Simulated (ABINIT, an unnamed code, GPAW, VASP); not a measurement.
# C (R-3m, 4 atoms in the cell) computed with different codes at matched settings

Self-consistent single point. The cell is a stack of flat graphene layers, spaced much wider than in real graphite. PBEsol is used without a dispersion correction, so the attraction between the layers is not properly described.

```xyz
4
Lattice="1.2332 0.7120 8.2826 -1.2332 0.7120 8.2826 0.0000 -1.4240 8.2826" Properties=species:S:1:pos:R:3 pbc="T T T"
C      0.0000     0.0000    22.6819
C      0.0000     0.0000     2.1660
C      0.0000     0.0000     6.1164
C      0.0000     0.0000    18.7315
```

Shared settings, as the unnamed code writes them: kpoints.mp_grid.grid = 8 8 8; scf.occupations.method = fermi_dirac; scf.occupations.width = 0.1 eV. Potentials and cutoffs stand in the table.

| code | model | pressure (GPa) | largest force (eV/Å) | cutoff |
|---|---|---|---|---|
| VASP | PBEsol, VASP's PBE PAW potentials (set 64) | -3.38 | 0.010 | 400 eV |
| unnamed code | PBEsol, default PAW files made with PBE | -2.50 | 0.010 | 420 eV |
| GPAW | PBEsol, GPAW PAW datasets PBEsol (made by gpaw-setup) | – | 0.010 | 900 eV |
| ABINIT | PBEsol, norm-conserving pseudopotentials (PseudoDojo nc-sr-04 PBEsol standard) | -1.34 | 0.010 | 41 Ha |

A dash marks a value that a program does not give, or that is left out as unsure.

The spread over the programs that give each value: pressure within 2.04 GPa; largest force within 0.000 eV/Å.

The unnamed code's pressure is given at a fixed set of plane waves, as the other plane-wave codes print theirs; with its correction for the finite basis it is -2.05 GPa (the shift of 0.45 GPa shows how far the cutoff is from converged). The pressure of GPAW is left out: its cutoff lies under the one at which its stress was checked. In the pressure, ABINIT (by 1.16) lies more than 1 GPa from the median of the plane-wave programs. That median is the unnamed code's value without the correction, so part of this difference comes from the finite basis and not from the potentials.

This mesh misses zone-boundary points where a band edge of such crystals can lie, so no gaps are given.

VASP's run is marked for a possible Pulay error in its stress at this cutoff; no cutoff test was made.

The starting cell comes from a database of computed structures (which also holds hypothetical and non-ambient phases and stackings), without a prior relaxation at this level.

Left out of this page: Quantum ESPRESSO (held back from this collection); CP2K, FLEUR and SIESTA (not drawn, or without a comparable value).

Keys are those of the unnamed code.
